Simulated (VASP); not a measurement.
Output of a VASP run:

### OSZICAR
```
       N       E                     dE             d eps       ncg     rms          rms(c)
DAV:   1     0.643348289816E+02    0.64335E+02   -0.52534E+03  3078   0.104E+03
DAV:   2    -0.541891719580E+00   -0.64877E+02   -0.64648E+02  3153   0.230E+02
DAV:   3    -0.188646058248E+01   -0.13446E+01   -0.13338E+01  4843   0.346E+01
DAV:   4    -0.193678959583E+01   -0.50329E-01   -0.50282E-01  4474   0.527E+00
DAV:   5    -0.193788140863E+01   -0.10918E-02   -0.10909E-02  5217   0.489E-01    0.223E+00
DAV:   6    -0.193167521592E+01    0.62062E-02   -0.11457E-02  4180   0.136E+00    0.136E+00
DAV:   7    -0.192999169405E+01    0.16835E-02   -0.16968E-02  4185   0.182E+00    0.105E-01
DAV:   8    -0.192957578911E+01    0.41590E-03   -0.21150E-03  3922   0.487E-01    0.203E-02
DAV:   9    -0.192958595748E+01   -0.10168E-04   -0.11667E-04  4604   0.881E-02    0.589E-03
DAV:  10    -0.192958668502E+01   -0.72754E-06   -0.70991E-06  4525   0.300E-02
   1 F= -.19295867E+01 E0= -.19297140E+01  d E =0.381835E-03
```

OUTCAR:
```
------------------------ aborting loop because EDIFF is reached ----------------------------------------
  FORCE on cell =-STRESS in cart. coord.  units (eV):
  Direction    XX          YY          ZZ          XY          YZ          ZX
  --------------------------------------------------------------------------------------
  Total       -0.1196841     -0.1390430     -0.0803993      0.0000000      0.0000000      0.0000000
  in kB       -4.4330110     -5.1500469     -2.9779300      0.0000000      0.0000000      0.0000000
  external PRESSURE =      -4.1869960 kB  Pullay stress =       0.0000000 kB
  volume of cell :       43.26
      direct lattice vectors                 reciprocal lattice vectors
     0.000000000  2.819956000  2.742057000    -0.178760020  0.177307731  0.182344860
     2.797046000  0.000000000  2.742057000     0.178760020 -0.177307731  0.182344860
     2.797046000  2.819956000  0.000000000     0.178760020  0.177307731 -0.182344860
 POSITION                                       TOTAL-FORCE (eV/Angst)
 -----------------------------------------------------------------------------------
      0.00000      0.00000      0.00000        -0.000000     -0.000000     -0.000000
 -----------------------------------------------------------------------------------
    total drift:                               -0.000000     -0.000000      0.000000
  FREE ENERGIE OF THE ION-ELECTRON SYSTEM (eV)
  ---------------------------------------------------
  free  energy   TOTEN  =        -1.9295866850 eV

  energy  without entropy=       -1.9299685205  energy(sigma->0) =       -1.92971396
```
(Selected blocks of OUTCAR.)

### POSCAR
```
Ca
1
    0.0000000000     2.8199560000     2.7420570000
    2.7970460000     0.0000000000     2.7420570000
    2.7970460000     2.8199560000     0.0000000000
Ca
1
Direct
  0.0000000000   0.0000000000   0.0000000000
```

Question: Reconstruct the remaining input files.

Answer: This is not unique; one that fits is the input of the run itself, PBE GGA, plane waves, VASP's PBE PAW potentials (set 64).

INCAR:
```
SYSTEM = Ca
PREC = Accurate; ENCUT = 550; LREAL = F
LASPH = T
EDIFF = 1E-6; NELM = 100; ALGO = Normal
ISMEAR = 1; SIGMA = 0.1
GGA = PE
ISIF = 2
LWAVE = F; LCHARG = F
```

File KPOINTS:
```
Automatic mesh
0
Gamma
10 10 10
0 0 0
```

POTCAR, in this order: Ca_sv (PBE.64 set). Program: vasp_std.

The compound is Ca in the fcc structure. The cell was not relaxed at this level, and the lattice is slightly strained from cubic to orthorhombic (Fmmm). The run is one of a series of settings (ENCUT = 550 against the base run), some of them coarse on purpose.
